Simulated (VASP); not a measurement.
Method: PBE GGA, VASP's PBE PAW potentials (set 64) (plane waves; VASP).

The input files of a VASP run:

KPOINTS:
```
Automatic mesh
0
Gamma
12 12 6
0 0 0
```

**INCAR**
```
SYSTEM = Er
PREC = Accurate
ENCUT = 480
EDIFF = 1E-7
NELM = 100
ALGO = Normal
LREAL = .FALSE.
LASPH = .TRUE.
ISMEAR = 1
SIGMA = 0.1
GGA = PE
LMAXMIX = 6
LWAVE = .FALSE.
LCHARG = .FALSE.
ISIF = 2
IBRION = 2
NSW = 30
EDIFFG = -0.01
```

**POSCAR**
```
Er
1.0
  1.7914734338  -3.0098348849   0.0000000000
  1.7914734338   3.0098348849   0.0000000000
  0.0000000000   0.0000000000   5.5347515766
Er
2
Cartesian
  1.7914734338   1.0032803015   1.3836878941
  1.7914734338  -1.0032803015   4.1510636824
```

POTCAR, in this order: Er_3 (PBE.64 set). Program: vasp_std.

What VASP printed:

### OUTCAR
```
 ion  position               nearest neighbor table
   1  0.333  0.667  0.250-   2 3.42   2 3.42   2 3.45   2 3.45   2 3.45   2 3.45
   2  0.667  0.333  0.750-   1 3.42   1 3.42   1 3.45   1 3.45   1 3.45   1 3.45
  LATTYP: Found a base centered orthorhombic cell.
 ALAT       =     3.5829468676
 B/A-ratio  =     1.6800890419
 C/A-ratio  =     1.5447484378
 Subroutine PRICEL returns:
 Original cell was already a primitive cell.
 Subroutine GETGRP returns: Found  8 space group operations
The static configuration has the point symmetry C_2h.
 The point group associated with its full space group is D_2h.
The dynamic configuration has the point symmetry C_2h.
 Subroutine INISYM returns: Found  8 space group operations
 Subroutine IBZKPT returns following result:
 Found    172 irreducible k-points:

 Following reciprocal coordinates:
            Coordinates               Weight
  0.000000  0.000000  0.000000      1.000000
  0.083333  0.000000  0.000000      4.000000
  0.166667  0.000000  0.000000      4.000000
  0.250000  0.000000  0.000000      4.000000
  0.333333  0.000000  0.000000      4.000000
  0.416667  0.000000  0.000000      4.000000
...
```

**OSZICAR**
```
       N       E                     dE             d eps       ncg     rms          rms(c)
DAV:   1     0.449707727651E+02    0.44971E+02   -0.84470E+03  7596   0.131E+03
DAV:   2    -0.644943056365E+01   -0.51420E+02   -0.49986E+02  7503   0.524E+02
DAV:   3    -0.886465209898E+01   -0.24152E+01   -0.22947E+01  8124   0.595E+01
DAV:   4    -0.896797529862E+01   -0.10332E+00   -0.96436E-01  7949   0.993E+00
DAV:   5    -0.897180518978E+01   -0.38299E-02   -0.37768E-02  7669   0.194E+00    0.252E+01
DAV:   6    -0.896904119431E+01    0.27640E-02   -0.30788E-02  7513   0.341E+00    0.150E+01
DAV:   7    -0.897967882720E+01   -0.10638E-01   -0.52063E-02  7238   0.442E+00    0.378E-01
DAV:   8    -0.897947717501E+01    0.20165E-03   -0.34011E-03  7258   0.817E-01    0.933E-02
DAV:   9    -0.897948306454E+01   -0.58895E-05   -0.20489E-04  7635   0.198E-01    0.316E-02
DAV:  10    -0.897947701119E+01    0.60533E-05   -0.25230E-05  7567   0.659E-02    0.412E-02
DAV:  11    -0.897947790443E+01   -0.89324E-06   -0.19504E-06  7452   0.181E-02    0.436E-03
DAV:  12    -0.897947820390E+01   -0.29946E-06   -0.12061E-07  4326   0.661E-03    0.208E-03
DAV:  13    -0.897947815767E+01    0.46224E-07   -0.49379E-08  3906   0.114E-02
   1 F= -.89794782E+01 E0= -.89798633E+01  d E =-.897948E+01
       N       E                     dE             d eps       ncg     rms          rms(c)
DAV:   1    -0.897947719136E+01    0.10125E-05   -0.11057E-02  6785   0.396E+00    0.259E-02
DAV:   2    -0.897957764986E+01   -0.10046E-03   -0.10248E-03  7322   0.300E-01    0.107E-02
DAV:   3    -0.897957875261E+01   -0.11028E-05   -0.18442E-05  6977   0.870E-02    0.878E-03
DAV:   4    -0.897957850949E+01    0.24312E-06   -0.14798E-06  7610   0.373E-02    0.427E-03
DAV:   5    -0.897957849825E+01    0.11237E-07   -0.14421E-07  3836   0.180E-02
   2 F= -.89795785E+01 E0= -.89799652E+01  d E =-.100341E-03
       N       E                     dE             d eps       ncg     rms          rms(c)
DAV:   1    -0.897888037460E+01    0.69813E-03   -0.99506E-02  6655   0.119E+01    0.776E-02
DAV:   2    -0.897978527912E+01   -0.90490E-03   -0.92326E-03  7307   0.903E-01    0.326E-02
DAV:   3    -0.897979522256E+01   -0.99434E-05   -0.16450E-04  6968   0.262E-01    0.266E-02
DAV:   4    -0.897979309679E+01    0.21258E-05   -0.13483E-05  8050   0.113E-01    0.127E-02
DAV:   5    -0.897979322998E+01   -0.13319E-06   -0.26271E-06  7592   0.507E-02    0.129E-03
DAV:   6    -0.897979316959E+01    0.60390E-07   -0.13438E-07  3727   0.143E-02
   3 F= -.89797932E+01 E0= -.89801796E+01  d E =-.315012E-03
       N       E                     dE             d eps       ncg     rms          rms(c)
DAV:   1    -0.897618010320E+01    0.36131E-02   -0.39808E-01  6614   0.237E+01    0.154E-01
DAV:   2    -0.897981996190E+01   -0.36399E-02   -0.37119E-02  7274   0.183E+00    0.677E-02
DAV:   3    -0.897986057063E+01   -0.40609E-04   -0.67134E-04  6983   0.531E-01    0.553E-02
DAV:   4    -0.897985148640E+01    0.90842E-05   -0.55984E-05  7946   0.233E-01    0.261E-02
DAV:   5    -0.897985204722E+01   -0.56083E-06   -0.10871E-05  7745   0.102E-01    0.266E-03
DAV:   6    -0.897985184231E+01    0.20491E-06   -0.99545E-07  7282   0.301E-02    0.167E-03
DAV:   7    -0.897985182867E+01    0.13645E-07   -0.19750E-08  3401   0.378E-03
   4 F= -.89798518E+01 E0= -.89802233E+01  d E =-.373671E-03
```

OUTCAR:
```
------------------------ aborting loop because EDIFF is reached ----------------------------------------
  FORCE on cell =-STRESS in cart. coord.  units (eV):
  Direction    XX          YY          ZZ          XY          YZ          ZX
  --------------------------------------------------------------------------------------
  Total        0.3553999      1.0682218      0.3455685      0.0000000      0.0000000      0.0000000
  in kB        9.5399635     28.6741683      9.2760603      0.0000000      0.0000000      0.0000000
  external PRESSURE =      15.8300640 kB  Pullay stress =       0.0000000 kB
  volume of cell :       59.69
      direct lattice vectors                 reciprocal lattice vectors
     1.791473434 -3.009834885  0.000000000     0.279099869 -0.166122070  0.000000000
     1.791473434  3.009834885  0.000000000     0.279099869  0.166122070  0.000000000
     0.000000000  0.000000000  5.534751577     0.000000000  0.000000000  0.180676583
 POSITION                                       TOTAL-FORCE (eV/Angst)
 -----------------------------------------------------------------------------------
      1.79147      1.01939      1.38369         0.000000     -0.009676     -0.000000
      1.79147     -1.01939      4.15106         0.000000      0.009676      0.000000
 -----------------------------------------------------------------------------------
    total drift:                                0.000000      0.000000      0.000000
  FREE ENERGIE OF THE ION-ELECTRON SYSTEM (eV)
  ---------------------------------------------------
  free  energy   TOTEN  =        -8.9798518287 eV

  energy  without entropy=       -8.9809662351  energy(sigma->0) =       -8.98022330

 reached required accuracy - stopping structural energy minimisation
```
(Selected blocks of OUTCAR.)

### CONTCAR
```
Er
   1.00000000000000
     1.7914734338000000   -3.0098348849000001    0.0000000000000000
     1.7914734338000000    3.0098348849000001    0.0000000000000000
     0.0000000000000000    0.0000000000000000    5.5347515765999997
  Er
     2
Direct
     0.3306575322102360    0.6693424677897641    0.2500000000000000
     0.6693424677897641    0.3306575322102360    0.7500000000000000
```

**OUTCAR**
```
 val. band max:        3.1350486611   @ k =  -0.2500   0.1667   0.3333

 cond. band min:       3.1432261561   @ k =   0.5000   0.5000   0.0000


 Fermi energy:         3.1392281136

 k-point     1 :       0.0000    0.0000    0.0000
  band No.  band energies     occupation
      1     -21.8292      2.00000
      2     -21.2942      2.00000
      3     -21.2704      2.00000
      4     -21.1826      2.00000
      5     -21.1706      2.00000
      6     -21.1287      2.00000
      7      -2.4221      2.00000
      8       0.8147      2.00000
      9       4.2183     -0.00000
     10       4.8570     -0.00000
     11       5.3618      0.00000
     12       5.4807      0.00000
     13       5.6585      0.00000

 k-point     2 :       0.0833    0.0000    0.0000
  band No.  band energies     occupation
      1     -21.8150      2.00000
      2     -21.3187      2.00000
      3     -21.2840      2.00000
      4     -21.2105      2.00000
      5     -21.1766      2.00000
      6     -21.1357      2.00000
      7      -2.2540      2.00000
      8       0.9804      2.00000
      9       4.0430     -0.00000
     10       4.5631     -0.00000
     11       5.4040      0.00000
     12       5.5128      0.00000
     13       5.7915      0.00000

 k-point     3 :       0.1667    0.0000    0.0000
  band No.  band energies     occupation
      1     -21.7741      2.00000
      2     -21.3949      2.00000
      3     -21.3109      2.00000
      4     -21.2920      2.00000
      5     -21.1869      2.00000
      6     -21.1566      2.00000
      7      -1.7722      2.00000
      8       1.4269      2.00000
      9       3.6015     -0.00000
     10       3.9832     -0.00000
     11       5.0900     -0.00000
     12       5.6264      0.00000
     13       5.8556      0.00000

 k-point     4 :       0.2500    0.0000    0.0000
  band No.  band energies     occupation
      1     -21.7124      2.00000
      2     -21.5018      2.00000
      3     -21.3999      2.00000
...
```

The 4f electrons are frozen in the core of the lanthanide potential, so 4f levels, which can set the real gap, and their magnetism are missing.

The compound is Er in the hcp structure. This cell was strained or had an atom moved on purpose. Symmetry was kept, so distortions that lower it aren't found.
